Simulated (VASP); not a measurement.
Level of theory: PBE GGA, VASP's PBE PAW potentials (set 64) (plane waves; VASP).

A VASP calculation is set up with these files.

INCAR:
```
SYSTEM = Si(111) slab
PREC = Normal; ENCUT = 400; LREAL = F
LASPH = T
EDIFF = 1E-5; NELM = 100; NELMIN = 4
ALGO = Normal
ISMEAR = 1; SIGMA = 0.1
GGA = PE
IBRION = 2; NSW = 50; ISIF = 2
EDIFFG = -0.03
LWAVE = T; LCHARG = F
DIPOL = 0.5 0.5 0.5
LDIPOL = T; IDIPOL = 3
```

### POSCAR
```
Si(111) slab
1
    3.8668412087     0.0000000000     0.0000000000
   -1.9334201009     3.3487829607     0.0000000000
   -0.0000000000    -0.0000000000    30.8899935752
Si
10
Direct
  0.0000000000   0.0000000000   0.3083560000
  0.3333330000   0.6666670000   0.2828040000
  0.6666670000   0.3333330000   0.4105660000
  0.0000000000   0.0000000000   0.3850140000
  0.3333330000   0.6666670000   0.5127760000
  0.6666670000   0.3333330000   0.4872240000
  0.0000000000   0.0000000000   0.6149860000
  0.3333330000   0.6666670000   0.5894340000
  0.6666670000   0.3333330000   0.7171960000
  0.0000000000   0.0000000000   0.6916440000
```

**KPOINTS**
```
Automatic
0
Gamma
  8 8 1
0 0 0
```

POTCAR, in this order: Si (PBE.64 set). Program: vasp_std.

The run wrote:

OSZICAR:
```
...
DAV:   2    -0.516545557466E+02   -0.50394E-02   -0.67146E-02   744   0.121E+00    0.174E-01
DAV:   3    -0.516544149691E+02    0.14078E-03   -0.28772E-03   792   0.265E-01    0.102E-01
DAV:   4    -0.516543589428E+02    0.56026E-04   -0.27628E-04   728   0.827E-02    0.356E-02
DAV:   5    -0.516543650349E+02   -0.60921E-05   -0.39869E-05   646   0.363E-02
   2 F= -.51654365E+02 E0= -.51652144E+02  d E =-.734823E-01
       N       E                     dE             d eps       ncg     rms          rms(c)
DAV:   1    -0.516627873497E+02   -0.84284E-02   -0.30970E-01   532   0.251E+00    0.218E-01
DAV:   2    -0.516641530141E+02   -0.13657E-02   -0.18020E-02   752   0.626E-01    0.897E-02
DAV:   3    -0.516641339696E+02    0.19044E-04   -0.73878E-04   808   0.135E-01    0.538E-02
DAV:   4    -0.516641341859E+02   -0.21632E-06   -0.72417E-05   720   0.420E-02
   3 F= -.51664134E+02 E0= -.51662016E+02  d E =-.832515E-01
       N       E                     dE             d eps       ncg     rms          rms(c)
DAV:   1    -0.516772262600E+02   -0.13092E-01   -0.26060E-01   520   0.221E+00    0.201E-01
DAV:   2    -0.516779180548E+02   -0.69179E-03   -0.16551E-02   768   0.709E-01    0.108E-01
DAV:   3    -0.516779909968E+02   -0.72942E-04   -0.22600E-03   682   0.244E-01    0.506E-02
DAV:   4    -0.516779896411E+02    0.13558E-05   -0.23825E-04   676   0.743E-02    0.311E-02
DAV:   5    -0.516779953652E+02   -0.57242E-05   -0.35334E-05   548   0.287E-02
   4 F= -.51677995E+02 E0= -.51676091E+02  d E =-.138612E-01
       N       E                     dE             d eps       ncg     rms          rms(c)
DAV:   1    -0.516817409118E+02   -0.37513E-02   -0.25917E-01   520   0.220E+00    0.205E-01
DAV:   2    -0.516823935802E+02   -0.65267E-03   -0.16349E-02   768   0.710E-01    0.111E-01
DAV:   3    -0.516824772614E+02   -0.83681E-04   -0.23199E-03   664   0.246E-01    0.496E-02
DAV:   4    -0.516824739043E+02    0.33571E-05   -0.23503E-04   672   0.740E-02    0.304E-02
DAV:   5    -0.516824748282E+02   -0.92393E-06   -0.35214E-05   550   0.290E-02
   5 F= -.51682475E+02 E0= -.51680755E+02  d E =-.183406E-01
       N       E                     dE             d eps       ncg     rms          rms(c)
DAV:   1    -0.516860107523E+02   -0.35368E-02   -0.19332E-01   520   0.185E+00    0.167E-01
DAV:   2    -0.516869745585E+02   -0.96381E-03   -0.11712E-02   712   0.560E-01    0.640E-02
DAV:   3    -0.516869269250E+02    0.47633E-04   -0.57125E-04   740   0.121E-01    0.403E-02
DAV:   4    -0.516869283322E+02   -0.14071E-05   -0.11174E-04   664   0.462E-02    0.164E-02
DAV:   5    -0.516869310146E+02   -0.26825E-05   -0.87996E-06   432   0.192E-02
   6 F= -.51686931E+02 E0= -.51685262E+02  d E =-.445619E-02
       N       E                     dE             d eps       ncg     rms          rms(c)
DAV:   1    -0.516870945507E+02   -0.16622E-03   -0.16600E-02   520   0.542E-01    0.500E-02
DAV:   2    -0.516871818061E+02   -0.87255E-04   -0.10183E-03   720   0.164E-01    0.188E-02
DAV:   3    -0.516871779045E+02    0.39016E-05   -0.41633E-05   604   0.342E-02    0.113E-02
DAV:   4    -0.516871790380E+02   -0.11335E-05   -0.12538E-05   294   0.172E-02
   7 F= -.51687179E+02 E0= -.51685527E+02  d E =-.470421E-02
       N       E                     dE             d eps       ncg     rms          rms(c)
DAV:   1    -0.516883441149E+02   -0.11662E-02   -0.31658E-02   522   0.828E-01    0.768E-02
DAV:   2    -0.516884960834E+02   -0.15197E-03   -0.21056E-03   756   0.228E-01    0.332E-02
DAV:   3    -0.516884938003E+02    0.22831E-05   -0.11046E-04   744   0.532E-02    0.193E-02
DAV:   4    -0.516884924056E+02    0.13947E-05   -0.17540E-05   518   0.243E-02
   8 F= -.51688492E+02 E0= -.51686819E+02  d E =-.131337E-02
       N       E                     dE             d eps       ncg     rms          rms(c)
DAV:   1    -0.516886340550E+02   -0.14025E-03   -0.10110E-02   524   0.469E-01    0.459E-02
DAV:   2    -0.516886812911E+02   -0.47236E-04   -0.66049E-04   742   0.128E-01    0.192E-02
DAV:   3    -0.516886807573E+02    0.53381E-06   -0.36648E-05   622   0.314E-02    0.111E-02
DAV:   4    -0.516886808207E+02   -0.63414E-07   -0.83053E-06   400   0.170E-02
   9 F= -.51688681E+02 E0= -.51686997E+02  d E =-.150178E-02
       N       E                     dE             d eps       ncg     rms          rms(c)
DAV:   1    -0.516894179853E+02   -0.73723E-03   -0.26308E-02   520   0.692E-01    0.512E-02
DAV:   2    -0.516895542870E+02   -0.13630E-03   -0.14521E-03   598   0.194E-01    0.259E-02
DAV:   3    -0.516895546816E+02   -0.39464E-06   -0.75305E-05   766   0.453E-02    0.178E-02
DAV:   4    -0.516895544667E+02    0.21492E-06   -0.87643E-06   326   0.166E-02
  10 F= -.51689554E+02 E0= -.51687873E+02  d E =-.873646E-03
       N       E                     dE             d eps       ncg     rms          rms(c)
DAV:   1    -0.516901643675E+02   -0.60969E-03   -0.23743E-01   520   0.208E+00    0.153E-01
DAV:   2    -0.516913860978E+02   -0.12217E-02   -0.13178E-02   596   0.583E-01    0.770E-02
DAV:   3    -0.516913842619E+02    0.18358E-05   -0.68044E-04   814   0.135E-01    0.522E-02
DAV:   4    -0.516913735827E+02    0.10679E-04   -0.85527E-05   696   0.486E-02    0.172E-02
DAV:   5    -0.516913779292E+02   -0.43465E-05   -0.30163E-05   468   0.248E-02
  11 F= -.51691378E+02 E0= -.51689705E+02  d E =-.269711E-02
       N       E                     dE             d eps       ncg     rms          rms(c)
DAV:   1    -0.516865289197E+02    0.48447E-02   -0.95436E-01   520   0.417E+00    0.306E-01
DAV:   2    -0.516914065719E+02   -0.48777E-02   -0.52833E-02   592   0.117E+00    0.154E-01
DAV:   3    -0.516913915979E+02    0.14974E-04   -0.27321E-03   830   0.271E-01    0.103E-01
DAV:   4    -0.516913408420E+02    0.50756E-04   -0.34318E-04   696   0.976E-02    0.339E-02
DAV:   5    -0.516913567407E+02   -0.15899E-04   -0.12543E-04   624   0.486E-02    0.116E-02
DAV:   6    -0.516913532404E+02    0.35003E-05   -0.16649E-05   382   0.198E-02
  12 F= -.51691353E+02 E0= -.51689696E+02  d E =-.267242E-02
       N       E                     dE             d eps       ncg     rms          rms(c)
DAV:   1    -0.516906715517E+02    0.68519E-03   -0.26632E-01   520   0.220E+00    0.166E-01
DAV:   2    -0.516920051229E+02   -0.13336E-02   -0.14828E-02   596   0.618E-01    0.842E-02
DAV:   3    -0.516920026607E+02    0.24622E-05   -0.76884E-04   820   0.144E-01    0.605E-02
DAV:   4    -0.516919858582E+02    0.16802E-04   -0.92925E-05   688   0.494E-02    0.194E-02
DAV:   5    -0.516919898205E+02   -0.39623E-05   -0.36397E-05   516   0.264E-02
  13 F= -.51691990E+02 E0= -.51690326E+02  d E =-.330900E-02
       N       E                     dE             d eps       ncg     rms          rms(c)
DAV:   1    -0.516925244883E+02   -0.53863E-03   -0.25425E-02   520   0.700E-01    0.472E-02
DAV:   2    -0.516926494609E+02   -0.12497E-03   -0.13870E-03   734   0.184E-01    0.285E-02
DAV:   3    -0.516926409505E+02    0.85104E-05   -0.73674E-05   654   0.491E-02    0.189E-02
DAV:   4    -0.516926400783E+02    0.87218E-06   -0.20441E-05   468   0.267E-02
  14 F= -.51692640E+02 E0= -.51690979E+02  d E =-.650258E-03
       N       E                     dE             d eps       ncg     rms          rms(c)
DAV:   1    -0.516927207678E+02   -0.79817E-04   -0.19029E-02   524   0.607E-01    0.423E-02
DAV:   2    -0.516928197444E+02   -0.98977E-04   -0.10499E-03   758   0.159E-01    0.246E-02
DAV:   3    -0.516928139928E+02    0.57516E-05   -0.49655E-05   584   0.415E-02    0.158E-02
DAV:   4    -0.516928136907E+02    0.30210E-06   -0.15948E-05   410   0.242E-02
  15 F= -.51692814E+02 E0= -.51691155E+02  d E =-.823870E-03
```

### OUTCAR
```
------------------------ aborting loop because EDIFF is reached ----------------------------------------
  FORCE on cell =-STRESS in cart. coord.  units (eV):
  Direction    XX          YY          ZZ          XY          YZ          ZX
  --------------------------------------------------------------------------------------
  Total        1.1097161      1.1097163     -0.0942290      0.0000002      0.0000000      0.0000000
  in kB        4.4448932      4.4448938     -0.3774278      0.0000007      0.0000000      0.0000000
  external PRESSURE =       2.8374530 kB  Pullay stress =       0.0000000 kB
  volume of cell :      400.00
      direct lattice vectors                 reciprocal lattice vectors
     3.866841209  0.000000000  0.000000000     0.258609016  0.149307935  0.000000000
    -1.933420101  3.348782961  0.000000000     0.000000000  0.298615948  0.000000000
     0.000000000  0.000000000 30.889993575     0.000000000  0.000000000  0.032372943
 POSITION                                       TOTAL-FORCE (eV/Angst)
 -----------------------------------------------------------------------------------
     -0.00000      0.00000      9.51767         0.000000      0.000000     -0.012387
     -0.00000      2.23252      8.88534        -0.000000      0.000000      0.010365
      1.93342      1.11626     12.67749         0.000000     -0.000000      0.024175
      0.00000      0.00000     11.90535        -0.000000     -0.000000     -0.004187
     -0.00000      2.23252     15.83739         0.000000      0.000000      0.017078
      1.93342      1.11626     15.05260        -0.000000      0.000000     -0.017078
     -0.00000      0.00000     18.98464         0.000000      0.000000      0.004187
     -0.00000      2.23252     18.21251        -0.000000      0.000000     -0.024175
      1.93342      1.11626     22.00466         0.000000     -0.000000     -0.010365
      3.86684      0.00000     21.37232         0.000000      0.000000      0.012387
 -----------------------------------------------------------------------------------
    total drift:                                0.000000      0.000000      0.000000
  FREE ENERGIE OF THE ION-ELECTRON SYSTEM (eV)
  ---------------------------------------------------
  free  energy   TOTEN  =       -51.6928136907 eV

  energy  without entropy=      -51.6878385425  energy(sigma->0) =      -51.69115531

 reached required accuracy - stopping structural energy minimisation
```
(Selected blocks of OUTCAR.)

**CONTCAR**
```
Si(111) slab
   1.00000000000000
     3.8668412086999999    0.0000000000000000    0.0000000000000000
    -1.9334201009000000    3.3487829606999999    0.0000000000000000
     0.0000000000000000    0.0000000000000000   30.8899935751999983
  Si
    10
Direct
     0.0000000000000000    0.0000000000000000    0.3081151378502449
     0.3333330000000032    0.6666669999999968    0.2876445306265723
     0.6666669999999968    0.3333330000000032    0.4104076131908509
     0.0000000000000000    0.0000000000000000    0.3854113487929775
     0.3333330000000032    0.6666669999999968    0.5127030712631737
     0.6666669999999968    0.3333330000000032    0.4872969287368261
     0.0000000000000000    0.0000000000000000    0.6145886512070222
     0.3333330000000032    0.6666669999999968    0.5895923868091492
     0.6666669999999968    0.3333330000000032    0.7123554693734278
     1.0000000000000000    0.0000000000000000    0.6918848621497552
```

File OUTCAR:
```
 val. band max:        0.6807288618   @ k =   0.2500   0.2500   0.0000

 cond. band min:       0.6943803409   @ k =   0.3750   0.0000   0.0000


 Fermi energy:         0.6901577655

 k-point     1 :       0.0000    0.0000    0.0000
  band No.  band energies     occupation
      1     -11.2619      2.00000
      2     -10.9497      2.00000
      3     -10.4489      2.00000
      4      -9.7919      2.00000
      5      -9.2505      2.00000
      6      -5.8292      2.00000
      7      -4.5864      2.00000
      8      -3.0583      2.00000
      9      -1.3408      2.00000
     10      -0.6858      2.00000
     11      -0.6858      2.00000
     12      -0.5352      2.00000
     13      -0.5351      2.00000
     14      -0.2853      2.00000
     15      -0.2853      2.00000
     16       0.0503      2.00000
     17       0.0504      2.00000
     18       0.3316      2.00000
     19       0.3316      2.00000
     20       0.7594      0.08546
     21       1.3737     -0.00000
     22       1.9860     -0.00000
     23       2.2511     -0.00000
     24       2.5461     -0.00000
     25       3.1020      0.00000
     26       3.2625      0.00000

 k-point     2 :       0.1250    0.0000    0.0000
  band No.  band energies     occupation
      1     -11.0834      2.00000
      2     -10.7718      2.00000
      3     -10.2721      2.00000
      4      -9.6152      2.00000
      5      -9.0721      2.00000
      6      -5.7544      2.00000
      7      -4.5363      2.00000
      8      -3.0801      2.00000
      9      -1.9093      2.00000
     10      -1.7731      2.00000
     11      -1.6045      2.00000
     12      -1.2670      2.00000
     13      -1.0736      2.00000
     14      -0.9716      2.00000
     15      -0.8841      2.00000
     16      -0.6866      2.00000
     17      -0.5777      2.00000
     18      -0.1853      2.00000
     19       0.1272      2.00000
     20       0.8935     -0.01433
     21       1.2568     -0.00000
     22       2.6471     -0.00000
...
```

The cell is a thin slab with vacuum, built from Si (diamond): (111) face, as an unreconstructed 1×1 surface with bare dangling bonds, run without spin polarisation. Real Si(111) surfaces reconstruct. The slab is metallic in this run: the "val. band max" and "cond. band min" lines only give the mesh levels nearest the Fermi energy, not a band gap.
